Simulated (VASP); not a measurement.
Input and output of a VASP PBEsol single-point calculation on In2AsN (ordered alloy on wurtzite lattice)

INCAR

```
NBANDS = 26
ISMEAR = -1
ENCUT = 520
SIGMA = 0.02
GGA = PS
EDIFF = 1E-7
PREC = Accurate
ISIF = 2
LCHARG = .FALSE.
IBRION = -1
NELM = 120
LREAL = .FALSE.
LASPH = .TRUE.
NSW = 0
LWAVE = .FALSE.
```

KPOINTS

```
KPOINTS created by Atomic Simulation Environment
0
Gamma
12 12 4
0 0 0
```

KPOINTS_OPT

```
special points
7
Reciprocal
0.0000000000 0.0000000000 0.0000000000 1
0.5000000000 0.0000000000 0.0000000000 1
0.3333333333 0.3333333333 0.0000000000 1
0.0000000000 0.0000000000 0.5000000000 1
0.5000000000 0.0000000000 0.5000000000 1
0.3333333333 0.3333333333 0.5000000000 1
0.1000000000 0.1000000000 0.0000000000 1
```

POSCAR

```
N  As In
 1.0000000000000000
     3.8857293493771543   -0.0000000000285401   -0.0000000000000000
    -1.9428646746638607    3.3651403288056647    0.0000000000000000
    -0.0000000000000000    0.0000000000000000    6.5723245705124862
 N   As  In
   1   1   2
Cartesian
  1.9428646746968166  1.1217134429161946  0.0125932239359037
  0.0000000000164777  2.2434268858609294  3.2195882793001593
  1.9428646746968166  1.1217134429161946  4.4186322507149374
  0.0000000000164777  2.2434268858609294  0.5645919591896078
```

VASP ran with the recommended PBE PAW datasets (36 valence electrons in the cell).

Command

```
mpirun -np 1 vasp_std
```

From OUTCAR

```
k-points           NKPTS =     69   k-points in BZ     NKDIM =     69   number of bands    NBANDS=     26

   NELECT =      36.0000    total number of electrons

   dimension x,y,z NGX =    30 NGY =   30 NGZ =   50
   dimension x,y,z NGXF=    60 NGYF=   60 NGZF=  100

  energy-cutoff  :      520.00
  volume of cell :       85.94
      direct lattice vectors                 reciprocal lattice vectors
     3.885729349 -0.000000000  0.000000000     0.257351944  0.148582214  0.000000000
    -1.942864675  3.365140329  0.000000000     0.000000000  0.297164428  0.000000000
     0.000000000  0.000000000  6.572324571     0.000000000  0.000000000  0.152153167

 k-points in reciprocal lattice and weights: KPOINTS created by Atomic Simulation Env
   0.00000000  0.00000000  0.00000000       0.002
   0.08333333  0.00000000  0.00000000       0.010
   0.16666667  0.00000000  0.00000000       0.010
   0.25000000  0.00000000  0.00000000       0.010
   0.33333333  0.00000000  0.00000000       0.010
   0.41666667  0.00000000  0.00000000       0.010
   0.50000000  0.00000000  0.00000000       0.005
   0.08333333  0.08333333  0.00000000       0.010
   ...

 E-fermi :   5.7280

 k-point     1 :       0.0000    0.0000    0.0000
  band No.  band energies     occupation
      1      -9.7436      2.00000
      2      -8.9557      2.00000
      3      -8.9557      2.00000
      4      -8.9150      2.00000
      5      -8.8543      2.00000
      6      -8.8543      2.00000
      7      -8.7340      2.00000
      8      -8.7340      2.00000
      9      -8.5368      2.00000
     10      -8.5368      2.00000
     11      -7.9730      2.00000
     12      -5.7902      2.00000
     13      -0.7981      2.00000
     14       3.6104      2.00000
     15       3.6104      2.00000
     16       3.6404      2.00000
     17       4.5543      2.00000
     18       6.0897      0.00000
     19       6.0897      0.00000
     20       8.0700      0.00000
     21      10.9427      0.00000
     22      10.9427      0.00000
     23      11.1837      0.00000
     24      11.8924      0.00000
     25      12.4588      0.00000
     26      12.4588      0.00000

 k-point     2 :       0.0833    0.0000    0.0000
  band No.  band energies     occupation
      1      -9.7488      2.00000
      2      -8.9907      2.00000
      3      -8.9505      2.00000
      4      -8.8736      2.00000
      5      -8.8570      2.00000
      6      -8.8520      2.00000
      7      -8.7478      2.00000
      8      -8.7273      2.00000
      9      -8.5441      2.00000
     10      -8.5370      2.00000
     11      -7.9091      2.00000
     12      -5.7241      2.00000
     13      -0.7374      2.00000
     14       2.8313      2.00000
     15       3.5317      2.00000
     16       4.2634      2.00000
     17       4.4927      2.00000
     18       5.5463      1.99977
     19       5.9662      0.00001
     20       8.5983      0.00000
     21      10.5545      0.00000
     22      11.0932      0.00000
     23      11.3555      0.00000
     24      11.8288      0.00000
     25      12.1615      0.00000
     26      12.5902      0.00000

 k-point     3 :       0.1667    0.0000    0.0000
  band No.  band energies     occupation
      1      -9.7648      2.00000
      2      -9.0266      2.00000
      3      -8.9385      2.00000
      4      -8.8689      2.00000
      5      -8.8434      2.00000
      6      -8.8191      2.00000
      7      -8.7753      2.00000
      8      -8.7089      2.00000
      9      -8.5619      2.00000
     10      -8.5371      2.00000
     11      -7.7330      2.00000
     12      -5.5342      2.00000
     13      -0.5692      2.00000
     14       2.0301      2.00000
     15       3.3254      2.00000
     16       3.8082      2.00000
     17       4.3910      2.00000
     18       5.4971      1.99998
     19       5.6658      1.91487
     20       9.0018      0.00000
     21      10.0708      0.00000
     22      11.1821      0.00000
     23      11.3865      0.00000
     24      11.8070      0.00000
     25      12.2279      0.00000
     26      12.9256      0.00000

 k-point     4 :       0.2500    0.0000    0.0000
  band No.  band energies     occupation
      1      -9.7898      2.00000
      2      -9.0502      2.00000
      3      -8.9286      2.00000
      4      -8.8816      2.00000
      5      -8.8274      2.00000
      6      -8.8250      2.00000
      7      -8.7489      2.00000
      8      -8.6844      2.00000
      9      -8.5832      2.00000
     10      -8.5362      2.00000
     11      -7.4812      2.00000
     12      -5.2469      2.00000
     13      -0.3534      2.00000
     14       1.3186      2.00000
     15       2.7344      2.00000
     16       3.0612      2.00000
     17       4.1240      2.00000
     18       5.3165      2.00000
     19       6.0503      0.00000
     20       8.6474      0.00000
     21       9.8184      0.00000
     22      10.5567      0.00000
     23      11.5221      0.00000
     24      11.8934      0.00000
     25      12.6672      0.00000
     26      13.4431      0.00000

 k-point     5 :       0.3333    0.0000    0.0000
  band No.  band energies     occupation
      1      -9.8175      2.00000
      2      -9.0668      2.00000
      3      -8.9247      2.00000
      4      -8.8919      2.00000
      5      -8.8552      2.00000
      6      -8.8000      2.00000
      7      -8.7045      2.00000
      8      -8.6614      2.00000
      9      -8.6025      2.00000
     10      -8.5334      2.00000
     11      -7.2058      2.00000
     12      -4.9142      2.00000
     13      -0.2623      2.00000
     14       0.8508      2.00000
     15       1.8337      2.00000
     16       2.8140      2.00000
     17       3.7280      2.00000
     18       5.0139      2.00000
     19       6.5451      0.00000
     20       8.2662      0.00000
     21       9.3344      0.00000
     22      10.1961      0.00000
     23      11.4535      0.00000
     24      12.0733      0.00000
     25      12.7728      0.00000
     26      13.7826      0.00000

 k-point     6 :       0.4167    0.0000    0.0000
  band No.  band energies     occupation
      1      -9.8388      2.00000
      2      -9.0791      2.00000
      3      -8.9244      2.00000
      4      -8.8961      2.00000
      5      -8.8739      2.00000
      6      -8.7788      2.00000
      7      -8.6723      2.00000
      8      -8.6464      2.00000
      9      -8.6173      2.00000
     10      -8.5294      2.00000
     11      -6.9822      2.00000
     12      -4.6280      2.00000
     13      -0.3970      2.00000
     14       0.5300      2.00000
     15       1.5185      2.00000
     16       2.6421      2.00000
     17       3.2937      2.00000
     18       4.8134      2.00000
     19       6.8596      0.00000
     20       8.0638      0.00000
     21       8.9285      0.00000
     22      10.0519      0.00000
     23      11.3441      0.00000
     24      12.2201      0.00000
     25      12.8310      0.00000
     26      14.1184      0.00000

 k-point     7 :       0.5000    0.0000    0.0000
  band No.  band energies     occupation
      1      -9.8468      2.00000
      2      -9.0839      2.00000
      3      -8.9246      2.00000
      4      -8.8962      2.00000
      5      -8.8810      2.00000
      6      -8.7706      2.00000
      7      -8.6592      2.00000
      8      -8.6415      2.00000
      9      -8.6242      2.00000
     10      -8.5274      2.00000
     11      -6.8942      2.00000
     12      -4.5105      2.00000
     13      -0.4819      2.00000
     14       0.3308      2.00000
     15       1.5770      2.00000
     16       2.5809      2.00000
     17       3.0712      2.00000
     18       4.7436      2.00000
     19       6.9635      0.00000
     20       8.0061      0.00000
     21       8.7807      0.00000
     22      10.0251      0.00000
     23      11.2984      0.00000
     24      12.2800      0.00000
     25      12.8120      0.00000
     26      14.2439      0.00000

 k-point     8 :       0.0833    0.0833    0.0000
  band No.  band energies     occupation
      1      -9.7594      2.00000
      2      -9.0184      2.00000
      3      -8.9424      2.00000
      4      -8.8634      2.00000
      5      -8.8505      2.00000
      6      -8.8293      2.00000
      7      -8.7682      2.00000
      8      -8.7156      2.00000
      9      -8.5560      2.00000
     10      -8.5376      2.00000
     11      -7.7893      2.00000
     12      -5.5960      2.00000
     13      -0.6226      2.00000
     14       2.2546      2.00000
     15       3.3438      2.00000
     16       4.1182      2.00000
     17       4.4256      2.00000
     18       5.3941      2.00000
     19       5.6971      1.64927
     20       9.1232      0.00000
     21      10.1780      0.00000
     22      10.9245      0.00000
     23      11.5645      0.00000
     24      11.8192      0.00000
     25      12.0671      0.00000
     26      12.7350      0.00000

 ...

  Total       -0.4165297     -0.4165297     -0.2665937      0.0000000      0.0000000      0.0000000
  in kB       -7.7653643     -7.7653643     -4.9701069      0.0000000      0.0000000      0.0000000
  external PRESSURE =      -6.8336118 kB  Pullay stress =       0.0000000 kB

 POSITION                                       TOTAL-FORCE (eV/Angst)
 -----------------------------------------------------------------------------------
      1.94286      1.12171      0.01259        -0.000000     -0.000000      0.023965
      0.00000      2.24343      3.21959         0.000000     -0.000000     -0.032463
      1.94286      1.12171      4.41863        -0.000000      0.000000      0.070338
      0.00000      2.24343      0.56459         0.000000      0.000000     -0.061840
 -----------------------------------------------------------------------------------
    total drift:                                0.000000     -0.000000     -0.000102

  FREE ENERGIE OF THE ION-ELECTRON SYSTEM (eV)
  ---------------------------------------------------
  free  energy   TOTEN  =       -19.1331519980 eV

  energy  without entropy=      -19.1327746121  energy(sigma->0) =      -19.13296331
```

```yaml
gap_between_bands_v_and_c: "-0.48 eV (bands overlap: a metal)"
least_direct_gap: 0.00 eV
pressure: -0.7 GPa
largest_force: 0.07 eV/Å
```

Band v is the last that the valence electrons fill when counted band by band, and c is the next.

The run took about 2.8 min on one core of a shared host (Intel Xeon Platinum 8488C) and held 0.37 GiB at most.
